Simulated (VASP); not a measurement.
Computed with HSE06 screened hybrid, VASP's PBE PAW potentials (set 64) (plane waves; VASP).

The input files of a VASP run:

File KPOINTS:
```
Automatic mesh
0
Gamma
1 1 1
0 0 0
```

INCAR:
```
SYSTEM = Mg31O31
PREC = Normal
ENCUT = 400
EDIFF = 1E-5
NELM = 50
ALGO = Normal
LREAL = Auto
LASPH = .TRUE.
ISMEAR = 0
SIGMA = 0.05
GGA = PE
LWAVE = .FALSE.
LCHARG = .FALSE.
NELMIN = 4
ISYM = 0
NELECT = 250.0
HFSCREEN = 0.2
AEXX = 0.25
LHFCALC = .TRUE.
PRECFOCK = Fast
ISIF = 0
```

### POSCAR
```
Mg31O31
1
    8.4869590160     0.0000000000     0.0000000000
    0.0000000000     8.4869590160     0.0000000000
    0.0000000000     0.0000000000     8.4869590160
Mg O
31 31
Direct
  0.4999382003   0.9999319009   0.9980456781
  0.7481516870   0.2516683199   0.9994353153
  0.7492459912   0.0000369866   0.2513302159
  0.9999421598   0.9999456119   0.9996382887
  0.2516278567   0.2516579284   0.9995526030
  0.4999757544   0.4998296334   0.0031302353
  0.7482982897   0.7482016147   0.9993322205
  0.2505057954   0.0000044094   0.2514108555
  0.4998625648   0.2512344451   0.2557760228
  0.7486831591   0.5000054914   0.2557227742
  0.4997808722   0.9999608000   0.5005952252
  0.7424907879   0.2571457518   0.4993745880
  0.7479493654   0.9998547443   0.7476190406
  0.0001284500   0.4998890074   0.9984949105
  0.2518294505   0.7481146105   0.9994515651
  0.9998663264   0.2507566467   0.2516086080
  0.2514314039   0.5000091165   0.2561352130
  0.4999284508   0.7488747117   0.2555345797
  0.9996720234   0.9999168978   0.5000870175
  0.2566949721   0.2569346658   0.4994514323
  0.7426962487   0.7427830532   0.4991345761
  0.2515741781   0.9997986164   0.7477995684
  0.4996698844   0.2573417146   0.7425099517
  0.7425607557   0.4999118210   0.7426713564
  0.0000252963   0.7493890823   0.2514422883
  0.9998201774   0.4999656861   0.5009461018
  0.2569090977   0.7428694779   0.4994440643
  0.9996944569   0.2516099020   0.7479675054
  0.2572357622   0.4998052457   0.7427417286
  0.4999148411   0.7423140246   0.7423886638
  0.9998685662   0.7481248077   0.7478928416
  0.7504217610   0.2494908090   0.2494051766
  0.0000823985   0.5000403144   0.2466764025
  0.9996826627   0.2472720417   0.4997401933
  0.2492803772   0.2494298870   0.2494980880
  0.7505090193   0.7505631342   0.2492381653
  0.9998648139   0.0000269398   0.2486730703
  0.4996649603   0.2348633385   0.4988921142
  0.7648856012   0.5000157037   0.4988789808
  0.9997636808   0.7525868257   0.4996562450
  0.7496065410   0.2500133747   0.7495428861
  0.9997890008   0.4998695150   0.7523985547
  0.9998975435   0.2488908623   0.9997764138
  0.2494287977   0.7505740837   0.2494404990
  0.4998786182   0.0000675625   0.2463933946
  0.2346956113   0.4999185043   0.4991509209
  0.4997993203   0.7650075518   0.4986857656
  0.7523395653   0.0000010035   0.4994618049
  0.2498125970   0.2499400271   0.7496209024
  0.4998824007   0.4998827661   0.7667237728
  0.7497308145   0.7497539593   0.7494371483
  0.9997479795   0.9998017677   0.7509357085
  0.4998691932   0.2468269955   0.9998871890
  0.7531001499   0.4999016901   0.0000758223
  0.0000570402   0.7509740821   0.9996441472
  0.2470429982   0.9998915603   0.4996073748
  0.2500482047   0.7496791909   0.7495335807
  0.4997703932   0.9998674812   0.7519853503
  0.2469917451   0.4998813366   0.0000552841
  0.5000488854   0.7529820942   0.9998390800
  0.7509454846   0.9999357235   0.9994935851
  0.2489130155   0.9998621483   0.9995943433
```

POTCAR, in this order: Mg O (PBE.64 set). Program: vasp_gam. Read from the step before: WAVECAR.

What VASP printed:

### OSZICAR
```
       N       E                     dE             d eps       ncg     rms          rms(c)
DAV:   1    -0.427306212448E+03   -0.42731E+03   -0.77470E+00   324   0.782E+00    0.164E+00
DAV:   2    -0.427384355095E+03   -0.78143E-01   -0.26268E-01   336   0.113E+00    0.107E+00
DAV:   3    -0.427366357717E+03    0.17997E-01   -0.15846E-02   357   0.318E-01    0.678E-01
DAV:   4    -0.427361783231E+03    0.45745E-02   -0.51847E-03   357   0.168E-01    0.440E-01
DAV:   5    -0.427360146783E+03    0.16364E-02   -0.65474E-04   357   0.830E-02    0.259E-01
DAV:   6    -0.427359565467E+03    0.58132E-03   -0.30446E-04   342   0.616E-02    0.146E-01
DAV:   7    -0.427359374290E+03    0.19118E-03   -0.88307E-05   351   0.361E-02    0.847E-02
DAV:   8    -0.427359307706E+03    0.66584E-04   -0.34590E-05   267   0.231E-02    0.506E-02
DAV:   9    -0.427359285641E+03    0.22065E-04   -0.15726E-05   216   0.146E-02    0.305E-02
DAV:  10    -0.427359278060E+03    0.75807E-05   -0.44066E-06   204   0.737E-03
   1 F= -.42735928E+03 E0= -.42735928E+03  d E =-.233323E-20
```

OUTCAR:
```
------------------------ aborting loop because EDIFF is reached ----------------------------------------
  volume of cell :      611.30
      direct lattice vectors                 reciprocal lattice vectors
     8.486959016  0.000000000  0.000000000     0.117827834  0.000000000  0.000000000
     0.000000000  8.486959016  0.000000000     0.000000000  0.117827834  0.000000000
     0.000000000  0.000000000  8.486959016     0.000000000  0.000000000  0.117827834
  FREE ENERGIE OF THE ION-ELECTRON SYSTEM (eV)
  ---------------------------------------------------
  free  energy   TOTEN  =      -427.3592780603 eV

  energy  without entropy=     -427.3592780603  energy(sigma->0) =     -427.35927806

  exchange ACFDT corr.  =         0.00000000  see jH, gK, PRB 81, 115126
```
(Selected blocks of OUTCAR.)

The cell is charged, with a uniform compensating background. The supercell is sampled at Γ alone, which is coarse: total energies, pressure and levels can be off, energies of defects by several tenths of an eV.

The cell is a supercell with a defect, built from MgO (rock salt): vac_Mg-vac_O, charge -2. The cell's shape comes from a PBE relaxation. The run is not spin-polarised, so no state with unpaired spins was tried.
